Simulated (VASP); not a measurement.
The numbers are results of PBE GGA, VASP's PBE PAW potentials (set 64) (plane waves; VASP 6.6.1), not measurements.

A VASP calculation is set up with these files.

INCAR:
```
SYSTEM = EuO
PREC = Accurate; ENCUT = 520; LREAL = .FALSE.
LASPH = .TRUE.; KSPACING = 0.35; KGAMMA = .TRUE.
EDIFF = 1E-6; NELM = 100; ALGO = Normal
LMAXMIX = 6
ISMEAR = 0; SIGMA = 0.05
GGA = PE
ISIF = 2
LWAVE = .FALSE.; LCHARG = .FALSE.
```

### POSCAR
```
EuO
1
    0.0000000000     2.6214000000     2.6214000000
    2.6214000000     0.0000000000     2.6214000000
    2.6214000000     2.6214000000     0.0000000000
Eu O
1 1
Direct
  0.0000000000   0.0000000000   0.0000000000
  0.5000000000   0.5000000000   0.5000000000
```

POTCAR, in this order: Eu_2 O (PBE.64 set). Program: vasp_std.

The 4f electrons are frozen in the core of the lanthanide potential, so 4f levels, which can set the real gap, and their magnetism are missing. Gaps are read on the run's mesh, which can miss a band edge.

Predict the energy per atom (σ→0), pressure, band gap (on the k-mesh).

```json
{
  "energy per atom (σ→0)": "-6499 meV/atom",
  "band gap (on the k-mesh)": "2.93 eV",
  "pressure": "-12.09 GPa"
}
```

### OSZICAR
```
...
DAV:   7    -0.129932271860E+02    0.14895E+00   -0.84897E-01   558   0.790E+00    0.752E+00
DAV:   8    -0.129986661740E+02   -0.54390E-02   -0.91550E-02   522   0.416E+00    0.834E-01
DAV:   9    -0.129976811529E+02    0.98502E-03   -0.40749E-03   514   0.727E-01    0.150E-01
DAV:  10    -0.129983056321E+02   -0.62448E-03   -0.67294E-04   457   0.281E-01    0.986E-02
DAV:  11    -0.129983460427E+02   -0.40411E-04   -0.10620E-04   545   0.126E-01    0.225E-02
DAV:  12    -0.129983530430E+02   -0.70003E-05   -0.14123E-05   397   0.336E-02    0.281E-03
DAV:  13    -0.129983531758E+02   -0.13281E-06   -0.33725E-07   299   0.659E-03
   1 F= -.12998353E+02 E0= -.12998353E+02  d E =-.201512E-18
```

The compound is EuO in the rock salt structure. The cell was not relaxed at this level. The run is one of a series of settings (KGAMMA = .TRUE., KSPACING = 0.35, KPOINTS file removed against the base run), some of them coarse on purpose.
